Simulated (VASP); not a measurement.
Here is the system:

```
CdS
1.0
    0.00000     2.91323     2.91323
    2.91323     0.00000     2.91323
    2.91323     2.91323     0.00000
Cd S
1 1
Direct
  0.00000   0.00000   0.00000
  0.25000   0.25000   0.25000
```

Level of theory: PBEsol GGA, VASP's PBE PAW potentials (set 64) (plane waves; VASP). Settings: 480 eV cut-off, 10×10×10 Γ-centred mesh, Gaussian smearing of 0.050 eV, potentials Cd S.

Each row applies one change to this cell, which was relaxed at other settings and keeps the small stress of the first row; at a fixed cut-off the stress holds a Pulay part, so it need not integrate to ΔE exactly. Stress is in GPa, positive when the cell is compressed; gaps are those on the k-mesh, and 0.00 means metallic.

| change | ΔE (meV/atom) | σxx | σyy | σzz | largest shear component, with its sign (GPa) | gap (eV) |
|---|---|---|---|---|---|---|
| none | 0.0 | 0.30 | 0.30 | 0.30 | 0.00 | 1.02 |
| isotropic strain of +0.5 % | 0.2 | -0.61 | -0.61 | -0.61 | 0.00 | 0.98 |
| isotropic strain of -0.5 % | 1.9 | 1.28 | 1.28 | 1.28 | 0.00 | 1.05 |
| isotropic strain of +1.0 % | 2.5 | -1.45 | -1.45 | -1.45 | 0.00 | 0.95 |
| isotropic strain of -1.0 % | ? | ? | ? | ? | ? | ? |
| isotropic strain of +1.5 % | 6.8 | -2.23 | -2.23 | -2.23 | 0.00 | 0.92 |
| isotropic strain of -1.5 % | 12.8 | 3.46 | 3.46 | 3.46 | 0.00 | 1.11 |
| isotropic strain of +2.0 % | 12.9 | -2.95 | -2.95 | -2.95 | 0.00 | 0.89 |
| isotropic strain of -2.0 % | 22.1 | 4.68 | 4.68 | 4.68 | 0.00 | 1.14 |
| isotropic strain of +2.5 % | 20.7 | -3.62 | -3.62 | -3.62 | 0.00 | 0.86 |
| isotropic strain of -2.5 % | 34.0 | 5.99 | 5.99 | 5.99 | 0.00 | 1.17 |
| isotropic strain of +3.0 % | 30.2 | -4.24 | -4.24 | -4.24 | 0.00 | 0.83 |
| isotropic strain of -3.0 % | ? | ? | ? | ? | ? | ? |

Q: Fill in the missing entries.

A: 
- isotropic strain of -1.0 %, ΔE (meV/atom): 6.2
- isotropic strain of -1.0 %, σxx: 2.33
- isotropic strain of -1.0 %, σyy: 2.33
- isotropic strain of -1.0 %, σzz: 2.33
- isotropic strain of -1.0 %, largest shear component, with its sign (GPa): 0.00
- isotropic strain of -1.0 %, gap (eV): 1.08
- isotropic strain of -3.0 %, ΔE (meV/atom): 48.7
- isotropic strain of -3.0 %, σxx: 7.39
- isotropic strain of -3.0 %, σyy: 7.39
- isotropic strain of -3.0 %, σzz: 7.39
- isotropic strain of -3.0 %, largest shear component, with its sign (GPa): 0.00
- isotropic strain of -3.0 %, gap (eV): 1.20

Failed runs are left out, and for metals the shear rows, which the mesh's noise covers.

The compound is CdS in the zinc blende structure, a metastable form; wurtzite is the usual one.
